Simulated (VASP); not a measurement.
# Tl2AuC (a cell with a defect) in VASP: single point with r2SCAN

Aim: the single point of Tl2AuC (a cell with a defect) with r2SCAN.

Everything below comes from runs of VASP 6.6.1. Logs are shortened: lines on timing, memory, paths and dates and some standing lists are left out, and cuts for length are marked.

## 1. Starting point

The cell holds a defect, 4 atoms: a = 6.617 Å, b = 3.421 Å, c = 3.878 Å, α = 90.40°, β = 106.46°, γ = 75.54°.

The cell was built by a generator and needn't be a form met in nature.

## 2. Single point, r2SCAN, collinear spin, twin_end start

File POSCAR:

```
Tl2AuC
1.0
    4.1156289864      0.7121461265     -5.1327598775
    0.3770442240      3.3839437715     -0.3295741850
    2.2051023665      0.0375782424      3.1898116929
Tl Au C
2 1 1
Direct
    0.8925811094      0.6741382417      1.0688367168
    0.4942466003      0.3799168069      0.3735953544
    0.1294188811      0.0741730166      0.6800768837
    0.4717464092      0.8904119349     -0.1357299549
```

File INCAR.step1:

```
PREC = Accurate ; ENCUT = 520
ISMEAR = 1 ; SIGMA = 0.0163
LREAL = False ; LASPH = True
NELM = 150 ; ISPIN = 2
MAGMOM = -0.01 0 -0.01 -0.02 ; LMAXMIX = 4
NBANDS = 32 ; GGA = PE
ALGO = Normal ; EDIFF = 1E-4
LWAVE = True ; LCHARG = False
```

File INCAR.step2:

```
PREC = Accurate ; ENCUT = 520
EDIFF = 1E-7 ; ISMEAR = 1
SIGMA = 0.0163 ; LREAL = False
LASPH = True ; NELM = 150
ALGO = Normal ; ISIF = 2
LWAVE = False ; LCHARG = False
ISPIN = 2 ; MAGMOM = -0.01 0 -0.01 -0.02
LORBIT = 11 ; LMAXMIX = 4
METAGGA = R2SCAN ; LMIXTAU = True
NBANDS = 32 ; ISTART = 1
```

File KPOINTS:

```
regular mesh
0
Gamma
  3 4 3
```

Potentials or basis: VASP PAW PBE potentials, release 64 (Tl_d, Au, C).

Launch:

```sh
$ cat potpaw_PBE.64/Tl_d/POTCAR potpaw_PBE.64/Au/POTCAR potpaw_PBE.64/C/POTCAR > POTCAR
$ cp INCAR.step1 INCAR
$ mpirun -np 1 vasp_std > vasp.out
$ cp INCAR.step2 INCAR
$ mpirun -np 1 vasp_std > vasp.out
```

OUTCAR:

```text
PREC = Accurate
   ENCUT = 520
   EDIFF = 1E-7
   ISMEAR = 1
   LREAL = False
   LASPH = True
   NELM = 150
   ISIF = 2
   ISPIN = 2
   LORBIT = 11
   METAGGA = R2SCAN
   ISTART = 1

 ion  position               nearest neighbor table
   1  0.893  0.674  0.069-   4 2.58   3 2.94   3 2.94   3 2.98   3 3.01   2 3.53   2 3.53   2 3.57
                             2 3.60   2 3.69
   2  0.494  0.380  0.374-   4 2.58   4 2.58   4 2.59   4 2.60   3 3.35   3 3.41   3 3.42   3 3.50
                             1 3.53   1 3.53   1 3.57   1 3.60   1 3.69
   3  0.129  0.074  0.680-   4 2.10   1 2.94   1 2.94   1 2.98   1 3.01   2 3.35   2 3.41   2 3.42
                             2 3.50
   4  0.472  0.890  0.864-   3 2.10   2 2.58   1 2.58   2 2.58   2 2.59   2 2.60

  LATTYP: Found a triclinic cell.
 ALAT       =     8.1730752131
 B/A-ratio  =     0.4185447480
 C/A-ratio  =     0.4744832782
 COS(alpha) =     0.0069875728
 COS(beta)  =     0.2323101258
 COS(gamma) =     0.6207471012

  Lattice vectors:

 A1 = (  -4.4926732104,  -4.0960898980,   5.4623340625)
 A2 = (  -0.3770442240,  -3.3839437715,   0.3295741850)
 A3 = (   2.2051023665,   0.0375782424,   3.1898116929)

Analysis of symmetry for initial positions (statically):
=====================================================================
 Subroutine PRICEL returns:
 Original cell was already a primitive cell.

 Routine SETGRP: Setting up the symmetry group for a
 triclinic supercell.

 Subroutine GETGRP returns: Found  1 space group operations
 (whereof  1 operations were pure point group operations)
 out of a pool of  2 trial point group operations.

The static configuration has the point symmetry C_1 .

Analysis of symmetry for dynamics (positions and initial velocities):
=====================================================================
 Subroutine PRICEL returns:
 Original cell was already a primitive cell.

 Routine SETGRP: Setting up the symmetry group for a
 triclinic supercell.

 Subroutine GETGRP returns: Found  1 space group operations
 (whereof  1 operations were pure point group operations)
 out of a pool of  2 trial point group operations.

The dynamic configuration has the point symmetry C_1 .

Analysis of structural, dynamic, and magnetic symmetry:
=====================================================================
 Subroutine PRICEL returns:
 Original cell was already a primitive cell.

 Routine SETGRP: Setting up the symmetry group for a
 triclinic supercell.

 Subroutine GETGRP returns: Found  1 space group operations
[... 129 lines left out ...]
   IVDW    =     0    specifies the selected vdW correction
   LEPSILON=     F    determine dielectric tensor
   LRPA    =     F    only Hartree local field effects (RPA)
 spin polarized calculation
 Methfessel and Paxton  Order N= 1 SIGMA  =   0.02
  energy-cutoff  :      520.00
  volume of cell :       81.33
 maximum number of plane-waves:      2211
 NGX is ok and might be reduce to    50
   NGX = 25   NGY = 13   NGZ = 15

 number of electron      41.0000004 magnetization      -0.0555613

 Free energy of the ion-electron system (eV)
  ---------------------------------------------------
  ext. energy  EPLUGINS =         0.00000000
  ---------------------------------------------------
  free energy    TOTEN  =      -162.99672992 eV

  energy without entropy =     -162.99675641  energy(sigma->0) =     -162.99673875

 E-fermi :   7.0198     XC(G=0): -11.6493

 val. band max:        7.0061095088   @ k =   0.3333   0.2500   0.3333
 cond. band min:       7.0698618805   @ k =   0.3333   0.2500   0.3333
 fundamental gap:      0.0637523717
 Fermi energy:         7.0198368767

 spin component 1

 k-point     1 :       0.0000    0.0000    0.0000
  band No.  band energies     occupation
      1      -6.3551      1.00000
      2      -5.2450      1.00000
      3      -5.0498      1.00000
      4      -4.9393      1.00000
      5      -4.9350      1.00000
      6      -4.8325      1.00000
[... 654 lines left out ...]
     31      18.8546      0.00000
     32      19.5491      0.00000
 Fermi energy:         7.0198368767

 spin component 2

 k-point     1 :       0.0000    0.0000    0.0000
  band No.  band energies     occupation
      1      -6.3717      1.00000
      2      -5.2481      1.00000
      3      -5.0518      1.00000
      4      -4.9455      1.00000
      5      -4.9380      1.00000
      6      -4.8343      1.00000
[... 654 lines left out ...]
     31      18.8329      0.00000
     32      19.5384      0.00000

------------------------ aborting loop because EDIFF is reached ----------------------------------------

  FORCE on cell =-STRESS in cart. coord.  units (eV):
  Direction    XX          YY          ZZ          XY          YZ          ZX
  --------------------------------------------------------------------------------------
  -------------------------------------------------------------------------------------
  Total        0.0469857      0.0464589      0.0575145     -0.0006044     -0.0008736      0.0033074
  in kB        0.9256128      0.9152358      1.1330297     -0.0119074     -0.0172100      0.0651547
  external PRESSURE =       0.9912927 kB  Pullay stress =       0.0000000 kB

 VOLUME and BASIS-vectors are now :
 -----------------------------------------------------------------------------
  energy-cutoff  :      520.00
  volume of cell :       81.33
      direct lattice vectors                 reciprocal lattice vectors
     4.115628986  0.712146126 -5.132759877     0.132873824 -0.023723875 -0.091575588
     0.377044224  3.383943771 -0.329574185    -0.030302655  0.300584880  0.017406985
     2.205102366  0.037578242  3.189811693     0.210677784 -0.007117641  0.167941383

 POSITION                                       TOTAL-FORCE (eV/Angst)
 -----------------------------------------------------------------------------------
      4.07950      2.91948     -4.58401         0.002569      0.001308     -0.000268
      3.00120      1.65163     -1.47036         0.000280     -0.001178     -0.001506
      2.06025      0.36872      1.48060        -0.000886     -0.001758     -0.000055
      4.18306      3.38153      0.04204        -0.001963      0.001627      0.001828
 -----------------------------------------------------------------------------------
    total drift:                                0.000527     -0.000103     -0.000215

  FREE ENERGIE OF THE ION-ELECTRON SYSTEM (eV)
  ---------------------------------------------------
  free  energy   TOTEN  =      -162.9967299239 eV

  energy  without entropy=     -162.9967564086  energy(sigma->0) =     -162.99673875

 total charge

# of ion       s       p       d       tot
------------------------------------------
    1        1.113   0.449   9.659  11.221
    2        1.113   0.409   9.663  11.185
    3        0.686   0.306   8.730   9.721
    4        0.958   1.191   0.000   2.149
--------------------------------------------------
tot          3.870   2.355  28.051  34.276

 magnetization (x)

# of ion       s       p       d       tot
------------------------------------------
    1       -0.003  -0.005  -0.001  -0.009
    2       -0.000   0.000  -0.000   0.000
    3       -0.001  -0.006  -0.005  -0.012
    4       -0.001  -0.011   0.000  -0.013
--------------------------------------------------
tot         -0.005  -0.022  -0.007  -0.033
```

It took 6 min on 1 thread of AMD EPYC 7R43 (Zen 3), shared host; peak memory 0.26 GiB.

Results:

* Free energy: -162.9967 eV
* Pressure: 0.1 GPa
* Largest force: 0.003 eV/Å
* Band gap on the k mesh: none (metal or under the smearing width)
* Net moment: -0.06 μB per cell
* Valence electrons inside the program's atomic spheres: Tl 11.22, 11.19; Au 9.72; C 2.15

Forces on the atoms (eV/Å):
```
Tl   0.003  0.001  0.000
Tl   0.000 -0.001 -0.002
Au  -0.001 -0.002  0.000
C   -0.002  0.002  0.002
```

Levels at points of the mesh, in eV from the Fermi level:
Spin up:
```csv
k point,band 17,band 18,band 19,band 20,band 21,band 22,band 23,band 24
"(0.00, 0.00, 0.00)",-4.53,-3.92,-2.25,-1.51,-0.30,3.30,4.16,4.78
"(0.00, 0.50, 0.00)",-4.45,-3.47,-2.44,-0.64,0.44,1.41,2.86,3.38
```
Spin down:
```csv
k point,band 18,band 19,band 20,band 21,band 22,band 23
"(0.00, 0.00, 0.00)",-3.92,-2.27,-1.53,-0.31,3.28,4.13
"(0.00, 0.50, 0.00)",-3.48,-2.44,-0.68,0.42,1.41,2.85
```

Caveat: the k mesh is coarse (spacing up to 0.56 Å⁻¹), so the values aren't converged; the PAW data sets were made with another functional, which shifts forces and pressure a little. Spin-orbit coupling is left out, which matters for the levels of Au, Tl.
